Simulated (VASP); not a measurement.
Consider the following.

```
SnZnO3
1.0
    2.74046     1.58220     4.85670
   -2.74046     1.58220     4.85670
    0.00000    -3.16441     4.85670
Zn Sn O
2 2 6
Direct
  0.28407   0.28407   0.28407
  0.78407   0.78407   0.78407
  0.00184   0.00184   0.00184
  0.50184   0.50184   0.50184
  0.89277   0.21281   0.60710
  0.60710   0.89277   0.21281
  0.21281   0.60710   0.89277
  0.10710   0.71281   0.39277
  0.71281   0.39277   0.10710
  0.39277   0.10710   0.71281
```

Computed with HSE06 screened hybrid, VASP's PBE PAW potentials (set 64) (plane waves; VASP). Numerical set-up: 400 eV cut-off, 3×3×3 Γ-centred mesh, Gaussian smearing of 0.010 eV, potentials Zn Sn_d O.

At this cut-off the stress carries a Pulay error, which pulls relaxed volumes low.

### Question
Give the stress tensor in GPa (positive for a compressed cell).

### Answer

```
-23.40    0.00    0.00
  0.00  -23.40    0.00
  0.00    0.00  -20.87
```
The pressure is its mean diagonal, -22.56 GPa.

The structure comes from a computed database's ZnSnO3 entry; how it stands against other phases isn't given here. The cell was not relaxed at this level. The k-mesh is coarse (spacing up to 0.46 per Å, 2π included), so the numbers may not be converged in it.
